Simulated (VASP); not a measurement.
These are PBE GGA, VASP's PBE PAW potentials (set 64) (plane waves; VASP) values and carry that method's errors.

Input for VASP

### INCAR
```
SYSTEM = Eu
PREC = Accurate
ENCUT = 480
EDIFF = 1E-7
NELM = 100
ALGO = Normal
LREAL = .FALSE.
LASPH = .TRUE.
ISMEAR = 1
SIGMA = 0.1
GGA = PE
LMAXMIX = 6
LWAVE = .FALSE.
LCHARG = .FALSE.
ISIF = 2
```

File POSCAR:
```
Eu
1.0
 -2.1608146443   2.2276439632   2.1608146443
  2.1608146443  -2.2276439632   2.1608146443
  2.1608146443   2.2276439632  -2.1608146443
Eu
1
Cartesian
  0.0000000000   0.0000000000   0.0000000000
```

KPOINTS:
```
Automatic
0
Gamma
  10 10 10
0 0 0
```

POTCAR, in this order: Eu_2 (PBE.64 set). Program: vasp_std.

The run wrote:

**OUTCAR**
```
 ion  position               nearest neighbor table
   1  0.000  0.000  0.000-
  LATTYP: Found a body centered tetragonal cell.
 ALAT       =     4.3216292886
 C/A-ratio  =     1.0309278351
 Subroutine PRICEL returns:
 Original cell was already a primitive cell.
 Subroutine GETGRP returns: Found 16 space group operations
The static configuration has the point symmetry D_4h.
The dynamic configuration has the point symmetry D_4h.
 Subroutine INISYM returns: Found 16 space group operations
 Subroutine IBZKPT returns following result:
 Found    102 irreducible k-points:

 Following reciprocal coordinates:
            Coordinates               Weight
  0.000000  0.000000  0.000000      1.000000
  0.100000 -0.000000  0.000000      8.000000
  0.200000 -0.000000  0.000000      8.000000
  0.300000 -0.000000  0.000000      8.000000
  0.400000  0.000000  0.000000      8.000000
  0.500000 -0.000000  0.000000      4.000000
  0.000000  0.100000  0.000000      4.000000
  0.100000  0.100000  0.000000     16.000000
  0.200000  0.100000  0.000000     16.000000
...
```

OSZICAR:
```
       N       E                     dE             d eps       ncg     rms          rms(c)
DAV:   1     0.987831551000E+01    0.98783E+01   -0.37175E+03  1672   0.781E+02
DAV:   2    -0.166177414353E+01   -0.11540E+02   -0.11432E+02  2336   0.110E+02
DAV:   3    -0.182741830608E+01   -0.16564E+00   -0.15170E+00  2088   0.955E+00
DAV:   4    -0.183040087814E+01   -0.29826E-02   -0.29846E-02  2704   0.155E+00
DAV:   5    -0.183040823990E+01   -0.73618E-05   -0.73616E-05  2184   0.596E-02    0.719E+00
DAV:   6    -0.184435925101E+01   -0.13951E-01   -0.15760E-03  2544   0.464E-01    0.429E+00
DAV:   7    -0.185253113783E+01   -0.81719E-02   -0.36824E-03  2336   0.665E-01    0.595E-02
DAV:   8    -0.185254611046E+01   -0.14973E-04   -0.11782E-04  2776   0.920E-02    0.190E-02
DAV:   9    -0.185255106330E+01   -0.49528E-05   -0.87410E-06  2552   0.257E-02    0.615E-03
DAV:  10    -0.185255084592E+01    0.21739E-06   -0.13293E-06  2512   0.898E-03    0.139E-03
DAV:  11    -0.185255092045E+01   -0.74538E-07   -0.23442E-08  1384   0.140E-03
   1 F= -.18525509E+01 E0= -.18524698E+01  d E =-.243306E-03
```

File OUTCAR:
```
------------------------ aborting loop because EDIFF is reached ----------------------------------------
  FORCE on cell =-STRESS in cart. coord.  units (eV):
  Direction    XX          YY          ZZ          XY          YZ          ZX
  --------------------------------------------------------------------------------------
  Total        0.2522670      0.1747963      0.2522670      0.0000000      0.0000000      0.0000000
  in kB        9.7147194      6.7313462      9.7147194      0.0000000      0.0000000      0.0000000
  external PRESSURE =       8.7202616 kB  Pullay stress =       0.0000000 kB
  volume of cell :       41.60
      direct lattice vectors                 reciprocal lattice vectors
    -2.160814644  2.227643963  2.160814644     0.000000000  0.224452385  0.231394211
     2.160814644 -2.227643963  2.160814644     0.231394211  0.000000000  0.231394211
     2.160814644  2.227643963 -2.160814644     0.231394211  0.224452385  0.000000000
 POSITION                                       TOTAL-FORCE (eV/Angst)
 -----------------------------------------------------------------------------------
      0.00000      0.00000      0.00000        -0.000000      0.000000     -0.000000
 -----------------------------------------------------------------------------------
    total drift:                                0.000000     -0.000000      0.000000
  FREE ENERGIE OF THE ION-ELECTRON SYSTEM (eV)
  ---------------------------------------------------
  free  energy   TOTEN  =        -1.8525509205 eV

  energy  without entropy=       -1.8523076149  energy(sigma->0) =       -1.85246982
```
(Selected blocks of OUTCAR.)

OUTCAR:
```
 val. band max:        1.9164638500   @ k =   0.4000   0.3000   0.0000

 cond. band min:       1.9569440612   @ k =  -0.3000   0.5000   0.3000


 Fermi energy:         1.9546619872

 k-point     1 :       0.0000    0.0000    0.0000
  band No.  band energies     occupation
      1     -16.5354      2.00000
      2     -16.5345      2.00000
      3     -16.5345      2.00000
      4      -1.9351      2.00000
      5       4.4882      0.00000
      6       4.4882      0.00000
      7       4.7217      0.00000
      8       6.1807      0.00000

 k-point     2 :       0.1000   -0.0000    0.0000
  band No.  band energies     occupation
      1     -16.5901      2.00000
      2     -16.5509      2.00000
      3     -16.5350      2.00000
      4      -1.6963      2.00000
      5       4.3697      0.00000
      6       4.3895      0.00000
      7       4.8688      0.00000
      8       5.9493      0.00000

 k-point     3 :       0.2000   -0.0000    0.0000
  band No.  band energies     occupation
      1     -16.7305      2.00000
      2     -16.5933      2.00000
      3     -16.5351      2.00000
      4      -1.0404      2.00000
      5       3.8667     -0.00000
      6       3.9772      0.00000
      7       5.5561      0.00000
      8       5.8487      0.00000

 k-point     4 :       0.3000   -0.0000    0.0000
  band No.  band energies     occupation
      1     -16.8968      2.00000
      2     -16.6451      2.00000
      3     -16.5352      2.00000
      4      -0.1668      2.00000
      5       3.2997     -0.00000
      6       3.5419     -0.00000
      7       6.0779      0.00000
      8       6.5634      0.00000

 k-point     5 :       0.4000    0.0000    0.0000
  band No.  band energies     occupation
      1     -17.0261      2.00000
      2     -16.6864      2.00000
      3     -16.5353      2.00000
      4       0.5352      2.00000
      5       3.1542     -0.00000
      6       3.2391     -0.00000
      7       6.2023      0.00000
...
```

The 4f electrons are frozen in the core of the lanthanide potential, so 4f levels, which can set the real gap, and their magnetism are missing.

The compound is Eu in the bcc structure. This cell was strained or had an atom moved on purpose.
